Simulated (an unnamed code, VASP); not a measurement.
# InGaSbAs: VASP beside the unnamed code, part 3 of 5

Wanted: the spread between two codes on one cell, functional and k mesh. The cell is generated by rule, not measured, and may not be a known phase. The cell is taken from a series of runs on this material, whose earlier steps may have relaxed, scaled, displaced or heated it; both programs get it as it stands.

VASP 6.6.1 and the unnamed code.

So far: The structure; VASP: relaxation of cell and atoms, LDA, pair 1; the unnamed code: relaxation of cell and atoms, LDA, pair 1; Side by side.

## (5) VASP: relaxation of cell and atoms, LDA, pair 2

Level of this step: LDA; plane waves and PAW (In_d, As, Ga_d, Sb); invented cell (VASP).

The relaxed volume is the usual yardstick between codes: in a stiff, nearly cubic crystal its relative difference is about their pressure difference at one cell divided by the bulk modulus. This pair takes another cell of the material, with 12 atoms against 4 for the pair before.

INCAR reads:

```
SYSTEM = InGaSbAs
PREC = Accurate
ENCUT = 500
EDIFF = 1E-07
NELM = 120
ISMEAR = 0
SIGMA = 0.01
LREAL = .FALSE.
ALGO = Normal
GGA = CA
NBANDS = 66
LORBIT = 11
LWAVE = .FALSE.
LCHARG = .FALSE.
ISIF = 3
ISYM = 2
IBRION = 2
NSW = 80
EDIFFG = -0.005
LASPH = .TRUE.
GGA_COMPAT = .FALSE.
NELMIN = 4
EFERMI = MIDGAP
KPAR = 2
```

POSCAR reads:

```
InGaSbAs
1.0
    4.2685440000      0.0000000000      0.0000000000
    0.0000000000      4.2598900000      0.0000000000
    0.0000000000      0.0000000000     18.1549480000
In As Ga Sb
3 3 3 3
Direct
    0.0000000000      0.0000000000      0.0066425417
    0.5000000000      0.5000000000      0.1727855128
    0.0000000000      0.0000000000      0.3386204136
    0.5000000000      0.0000000000      0.0894194244
    0.0000000000      0.5000000000      0.2555372232
    0.5000000000      0.0000000000      0.4222035778
    0.5000000000      0.5000000000      0.4939480411
    0.0000000000      0.0000000000      0.6607169572
    0.5000000000      0.5000000000      0.8279854065
    0.0000000000      0.5000000000      0.5772769495
    0.5000000000      0.0000000000      0.7441779508
    0.0000000000      0.5000000000      0.9106860565
```

KPOINTS reads:

```
Points of the shifted mesh
128
Reciprocal
 0.0625000000  0.0625000000  0.2500000000 1
 0.0625000000  0.0625000000  0.7500000000 1
 0.0625000000  0.1875000000  0.2500000000 1
 0.0625000000  0.1875000000  0.7500000000 1
 0.0625000000  0.3125000000  0.2500000000 1
 0.0625000000  0.3125000000  0.7500000000 1
 0.0625000000  0.4375000000  0.2500000000 1
 0.0625000000  0.4375000000  0.7500000000 1
 0.0625000000  0.5625000000  0.2500000000 1
 0.0625000000  0.5625000000  0.7500000000 1
 0.0625000000  0.6875000000  0.2500000000 1
 0.0625000000  0.6875000000  0.7500000000 1
 0.0625000000  0.8125000000  0.2500000000 1
 0.0625000000  0.8125000000  0.7500000000 1
 0.0625000000  0.9375000000  0.2500000000 1
 0.0625000000  0.9375000000  0.7500000000 1
 0.1875000000  0.0625000000  0.2500000000 1
 0.1875000000  0.0625000000  0.7500000000 1
 0.1875000000  0.1875000000  0.2500000000 1
 0.1875000000  0.1875000000  0.7500000000 1
 0.1875000000  0.3125000000  0.2500000000 1
 0.1875000000  0.3125000000  0.7500000000 1
 0.1875000000  0.4375000000  0.2500000000 1
 0.1875000000  0.4375000000  0.7500000000 1
 0.1875000000  0.5625000000  0.2500000000 1
 0.1875000000  0.5625000000  0.7500000000 1
 0.1875000000  0.6875000000  0.2500000000 1
 0.1875000000  0.6875000000  0.7500000000 1
 0.1875000000  0.8125000000  0.2500000000 1
 0.1875000000  0.8125000000  0.7500000000 1
 0.1875000000  0.9375000000  0.2500000000 1
 0.1875000000  0.9375000000  0.7500000000 1
 0.3125000000  0.0625000000  0.2500000000 1
 0.3125000000  0.0625000000  0.7500000000 1
 0.3125000000  0.1875000000  0.2500000000 1
 0.3125000000  0.1875000000  0.7500000000 1
 0.3125000000  0.3125000000  0.2500000000 1
 0.3125000000  0.3125000000  0.7500000000 1
 0.3125000000  0.4375000000  0.2500000000 1
 0.3125000000  0.4375000000  0.7500000000 1
 0.3125000000  0.5625000000  0.2500000000 1
 0.3125000000  0.5625000000  0.7500000000 1
 0.3125000000  0.6875000000  0.2500000000 1
 0.3125000000  0.6875000000  0.7500000000 1
 0.3125000000  0.8125000000  0.2500000000 1
 0.3125000000  0.8125000000  0.7500000000 1
 0.3125000000  0.9375000000  0.2500000000 1
 0.3125000000  0.9375000000  0.7500000000 1
 0.4375000000  0.0625000000  0.2500000000 1
 0.4375000000  0.0625000000  0.7500000000 1
 0.4375000000  0.1875000000  0.2500000000 1
 0.4375000000  0.1875000000  0.7500000000 1
 0.4375000000  0.3125000000  0.2500000000 1
 0.4375000000  0.3125000000  0.7500000000 1
 0.4375000000  0.4375000000  0.2500000000 1
 0.4375000000  0.4375000000  0.7500000000 1
 0.4375000000  0.5625000000  0.2500000000 1
 0.4375000000  0.5625000000  0.7500000000 1
 0.4375000000  0.6875000000  0.2500000000 1
 0.4375000000  0.6875000000  0.7500000000 1
 0.4375000000  0.8125000000  0.2500000000 1
 0.4375000000  0.8125000000  0.7500000000 1
 0.4375000000  0.9375000000  0.2500000000 1
 0.4375000000  0.9375000000  0.7500000000 1
 0.5625000000  0.0625000000  0.2500000000 1
 0.5625000000  0.0625000000  0.7500000000 1
 0.5625000000  0.1875000000  0.2500000000 1
 0.5625000000  0.1875000000  0.7500000000 1
 0.5625000000  0.3125000000  0.2500000000 1
 0.5625000000  0.3125000000  0.7500000000 1
 0.5625000000  0.4375000000  0.2500000000 1
 0.5625000000  0.4375000000  0.7500000000 1
 0.5625000000  0.5625000000  0.2500000000 1
 0.5625000000  0.5625000000  0.7500000000 1
 0.5625000000  0.6875000000  0.2500000000 1
 0.5625000000  0.6875000000  0.7500000000 1
 0.5625000000  0.8125000000  0.2500000000 1
 0.5625000000  0.8125000000  0.7500000000 1
 0.5625000000  0.9375000000  0.2500000000 1
 0.5625000000  0.9375000000  0.7500000000 1
 0.6875000000  0.0625000000  0.2500000000 1
 0.6875000000  0.0625000000  0.7500000000 1
 0.6875000000  0.1875000000  0.2500000000 1
 0.6875000000  0.1875000000  0.7500000000 1
 0.6875000000  0.3125000000  0.2500000000 1
 0.6875000000  0.3125000000  0.7500000000 1
 0.6875000000  0.4375000000  0.2500000000 1
 0.6875000000  0.4375000000  0.7500000000 1
 0.6875000000  0.5625000000  0.2500000000 1
 0.6875000000  0.5625000000  0.7500000000 1
 0.6875000000  0.6875000000  0.2500000000 1
 0.6875000000  0.6875000000  0.7500000000 1
 0.6875000000  0.8125000000  0.2500000000 1
 0.6875000000  0.8125000000  0.7500000000 1
 0.6875000000  0.9375000000  0.2500000000 1
 0.6875000000  0.9375000000  0.7500000000 1
 0.8125000000  0.0625000000  0.2500000000 1
 0.8125000000  0.0625000000  0.7500000000 1
 0.8125000000  0.1875000000  0.2500000000 1
 0.8125000000  0.1875000000  0.7500000000 1
 0.8125000000  0.3125000000  0.2500000000 1
 0.8125000000  0.3125000000  0.7500000000 1
 0.8125000000  0.4375000000  0.2500000000 1
 0.8125000000  0.4375000000  0.7500000000 1
 0.8125000000  0.5625000000  0.2500000000 1
 0.8125000000  0.5625000000  0.7500000000 1
 0.8125000000  0.6875000000  0.2500000000 1
 0.8125000000  0.6875000000  0.7500000000 1
 0.8125000000  0.8125000000  0.2500000000 1
 0.8125000000  0.8125000000  0.7500000000 1
 0.8125000000  0.9375000000  0.2500000000 1
 0.8125000000  0.9375000000  0.7500000000 1
 0.9375000000  0.0625000000  0.2500000000 1
 0.9375000000  0.0625000000  0.7500000000 1
 0.9375000000  0.1875000000  0.2500000000 1
 0.9375000000  0.1875000000  0.7500000000 1
 0.9375000000  0.3125000000  0.2500000000 1
 0.9375000000  0.3125000000  0.7500000000 1
 0.9375000000  0.4375000000  0.2500000000 1
 0.9375000000  0.4375000000  0.7500000000 1
 0.9375000000  0.5625000000  0.2500000000 1
 0.9375000000  0.5625000000  0.7500000000 1
 0.9375000000  0.6875000000  0.2500000000 1
 0.9375000000  0.6875000000  0.7500000000 1
 0.9375000000  0.8125000000  0.2500000000 1
 0.9375000000  0.8125000000  0.7500000000 1
 0.9375000000  0.9375000000  0.2500000000 1
 0.9375000000  0.9375000000  0.7500000000 1
```

PAW data sets: In_d, As, Ga_d and Sb (LDA family, release 64).

Run with:

```
> mpirun -np 2 vasp_std
```

Numbers of over 12 decimals in the logs are rounded to 6 here.

The log of the run:

```text
[banner, memory and clock lines left out]
running    2 mpi-ranks, on    1 nodes
[...]
LDA part: xc-table for (Slater(with rela. corr.)+CA(PZ))
 , standard interpolation
 POSCAR, INCAR and KPOINTS ok, starting setup
[...]
entering main loop
       N       E                     dE             d eps       ncg     rms          rms(c)
DAV:   1     0.106804456158E+04    0.10680E+04   -0.44895E+04 17520   0.193E+03
DAV:   2     0.139991050276E+03   -0.92805E+03   -0.90109E+03 17712   0.547E+02
DAV:   3    -0.397797794035E+02   -0.17977E+03   -0.17219E+03 19524   0.214E+02
DAV:   4    -0.536460991317E+02   -0.13866E+02   -0.13666E+02 20486   0.571E+01
[...]
DAV:  13    -0.530284479252E+02    0.53647E-05   -0.32539E-05 24000   0.368E-02    0.168E-02
DAV:  14    -0.530284472329E+02    0.69232E-06   -0.63964E-06 27632   0.164E-02    0.117E-02
DAV:  15    -0.530284472411E+02   -0.82255E-08   -0.53027E-07 17848   0.728E-03
   1 F= -.53028447E+02 E0= -.53028447E+02  d E =-.530284E+02
[... from here on, the cycles between the ionic steps are left out ...]
   2 F= -.53028955E+02 E0= -.53028955E+02  d E =-.507995E-03
   3 F= -.53029050E+02 E0= -.53029050E+02  d E =-.602827E-03
   4 F= -.53029050E+02 E0= -.53029050E+02  d E =-.602846E-03
   5 F= -.53029052E+02 E0= -.53029052E+02  d E =-.237957E-05
 trial-energy change:   -0.000002  1 .order   -0.000002   -0.000003   -0.000002
 step:   1.8649(harm=  1.8649)  dis= 0.00052  next Energy=   -53.029053 (dE=-0.322E-05)
 reached required accuracy - stopping structural energy minimisation
```

Parts of OUTCAR (step 5):

```text
  Total       -0.0012399      0.0049675     -0.0045459      0.0000000      0.0000000      0.0000000
  in kB       -0.0059986      0.0240331     -0.0219933      0.0000000      0.0000000      0.0000000
  external PRESSURE =      -0.0013196 kB  Pullay stress =       0.0000000 kB

 POSITION                                       TOTAL-FORCE (eV/Angst)
 -----------------------------------------------------------------------------------
      0.00000      0.00000      0.12055         0.000000      0.000000      0.000525
      2.13654      2.13222      3.14007         0.000000      0.000000     -0.000215
      0.00000      0.00000      6.15395         0.000000      0.000000     -0.001267
      2.13654      0.00000      1.62511         0.000000      0.000000      0.000110
      0.00000      2.13222      4.64401         0.000000      0.000000      0.000231
      2.13654      0.00000      7.67260         0.000000      0.000000     -0.002584
      2.13654      2.13222      8.97672         0.000000      0.000000     -0.001101
      0.00000      0.00000     12.00757         0.000000      0.000000     -0.000436
      2.13654      2.13222     15.04733         0.000000      0.000000      0.001001
      0.00000      2.13222     10.49104         0.000000      0.000000     -0.000259
      2.13654      0.00000     13.52435         0.000000      0.000000      0.000679
      0.00000      2.13222     16.55086         0.000000      0.000000      0.003315
 -----------------------------------------------------------------------------------
    total drift:                                0.000000     -0.000000     -0.000099

  FREE ENERGIE OF THE ION-ELECTRON SYSTEM (eV)
  ---------------------------------------------------
  free  energy   TOTEN  =       -53.0290524662 eV

  energy  without entropy=      -53.0290524662  energy(sigma->0) =      -53.02905247

[... 1 part as in an earlier step ...]

[... 3 further parts left out ...]
[key lines of the parts left out:]
E-fermi :   5.0661
```

## (6) the unnamed code: relaxation of cell and atoms, LDA, pair 2

The same cell, functional (in two slightly different forms) and mesh now go to the unnamed code, which takes its cutoff from its data sets.

The cell is taken from a series of runs on this material, whose earlier steps may have relaxed, scaled, displaced or heated it; both programs get it as it stands.

input.yaml reads:

```yaml
crystal:
  lattice:
    - [4.2685438048, 0.0, 0.0]
    - [0.0, 4.2598904436, 0.0]
    - [0.0, 0.0, 18.1549482743]
  atoms:
    - { symbol: In, position: [0.0, 0.0, 0.0066425382] }
    - { symbol: As, position: [0.5, 0.0, 0.0894194144] }
    - { symbol: In, position: [0.5, 0.5, 0.1727855022] }
    - { symbol: As, position: [0.0, 0.5, 0.2555372339] }
    - { symbol: In, position: [0.0, 0.0, 0.3386203902] }
    - { symbol: As, position: [0.5, 0.0, 0.4222035601] }
    - { symbol: Ga, position: [0.5, 0.5, 0.4939480447] }
    - { symbol: Sb, position: [0.0, 0.5, 0.5772769671] }
    - { symbol: Ga, position: [0.0, 0.0, 0.6607169531] }
    - { symbol: Sb, position: [0.5, 0.0, 0.7441779348] }
    - { symbol: Ga, position: [0.5, 0.5, 0.827985415] }
    - { symbol: Sb, position: [0.0, 0.5, 0.9106860463] }
kpoints:
  mp_grid: { grid: [8, 8, 2], shift: [0.5, 0.5, 0.5] }
hamiltonian:
  xc: lda
  pseudopotentials: { kind: paw, paw: { folder: soft_1 }, xc_functional: pbe }
scf:
  occupations: { method: fixed }
output:
  forces: true
  stress: true
  eigenvalues: true
relax:
  adjacent_minimum: "off"
  f_tol: 0.001
  max_steps: 60
  cell: { stress_tol: 0.01 }
```

Run with:

```
> dft run input.yaml --threads 8 --pin off --max-ram 16384MiB --backend cpu --events-out ev --progress --plain --runs-dir out
```

The log of the run:

```text
[...]
Crystal: 12 atoms, lattice volume = 330.121 Å³
Basis set: ecut = 420 eV, 6421 PW (Γ)
Bands: 101, of which v1, the nominal top of the filled ones, is band 84 counted from 1 (83 counted from 0)
Symmetry: 4 space group operations
[...]
k-points: 16 of 128 (time reversal used)
[...]
- { symbol: As, position: [0.0, 0.5, 0.2555372339] }
    - { symbol: In, position: [0.0, 0.0, 0.3386203902] }
    - { symbol: As, position: [0.5, 0.0, 0.422204] }
    - { symbol: Ga, position: [0.5, 0.5, 0.493948] }
    - { symbol: Sb, position: [0.0, 0.5, 0.5772769671] }
    - { symbol: Ga, position: [0.0, 0.0, 0.6607169531] }
    - { symbol: Sb, position: [0.5, 0.0, 0.744178] }
    - { symbol: Ga, position: [0.5, 0.5, 0.827985] }
    - { symbol: Sb, position: [0.0, 0.5, 0.910686] }
[key lines of the parts left out:]
SCF converged after 8 iterations
Free energy (F): -60823.191353 eV
Fermi energy:    7.696395 eV
P = ⅓ Tr σ = -0.0004 GPa (-0.004 kbar)
```

Run time: 40 s. Hardware: 8 threads of Arm Neoverse N1, shared host; peak memory 1.6 GiB.

## (7) Comparison

What differs besides the data sets and the points named for the pairs above, as far as they apply: the data sets hold 168 valence electrons in the unnamed code (on its PAW soft_1 files) and 108 in VASP. Total energies have different zeros and are not compared.

The two programs side by side:

| quantity | unnamed code | VASP | difference |
| --- | --- | --- | --- |
| volume (Å³) | 330.12 | 331.16 | -0.31 % |
| edge a after relaxation, in the typed setting (Å) | 4.269 | 4.273 | -0.11 % |
| edge b after relaxation, in the typed setting (Å) | 4.260 | 4.264 | -0.11 % |
| edge c after relaxation, in the typed setting (Å) | 18.155 | 18.174 | -0.10 % |

[end of part 3 of 5]

[Lines on the potential files, build, host, timing and source positions are cut from VASP's logs without a mark.]

[Logs are printed without paths, hosts, clocks, repeated set-up lines and the standing remarks that a program may print on its own settings, such as how far it seeks lower states.]

[Hosts, paths, dates, database ids (printed as entryN), source tags and the programs' standing remarks are cut or masked in the printed files.]

[VASP runs that did not converge can be left out without a line of their own.]
